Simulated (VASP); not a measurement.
**Te2W: single point with PBEsol+D4**

Slab: Te2W, a slab with vacuum.

```
Te W
1.0
     3.41127    0.00000    0.00000
    -1.70564    2.95425    0.00000
     0.00000    0.00000   25.32000
Te W
2 1
Direct
  0.66667 0.33333 0.29681
  0.66667 0.33333 0.44221
  0.33333 0.66667 0.36957
```

The cell was built by a generator and needn't be a form met in nature.

| Property | Result |
| --- | --- |
| Program | VASP 6.6.1 |
| Task | single point |
| Functional | PBEsol |
| Dispersion | D4 |
| Potentials or basis | VASP PAW PBE potentials, release 64 (Te, W_sv) |
| Cutoff | 520 eV |
| k mesh | 12 × 12 × 1 |
| Occupations | gaussian, width 0.04 eV |
| Spin | no spin polarisation |

* Largest force: 0.077 eV/Å
* Band gap on the k mesh: 1.27 eV, indirect (least direct gap 1.51 eV)
* Dispersion energy per atom: -0.239 eV

Forces on the atoms (eV/Å):
```
Te   0.000  0.000 -0.035
Te   0.000  0.000  0.077
W    0.000  0.000 -0.041
```

Levels at points of the mesh, in eV from the valence-band top:
```tsv
k point	band 9	band 10	band 11	band 12	band 13	band 14	band 15	band 16	band 17	band 18
(0.00, 0.00, 0.00)	-1.63	-1.63	-0.88	-0.65	-0.65	3.58	3.58	3.86	3.86	4.01
(0.50, 0.00, 0.00)	-3.74	-2.38	-2.05	-1.08	-0.17	2.16	2.18	3.31	3.52	4.23
```

Wall time 110 s on 1 thread of AMD EPYC 9R45 (Zen 5) (shared host), peak memory 0.39 GiB.

Caveat: the PAW data sets were made with another functional, which shifts forces and pressure a little; spin-orbit coupling is left out, which moves the levels of the heavy elements. PBEsol gaps usually lie below the measured ones, often by a third to a half.
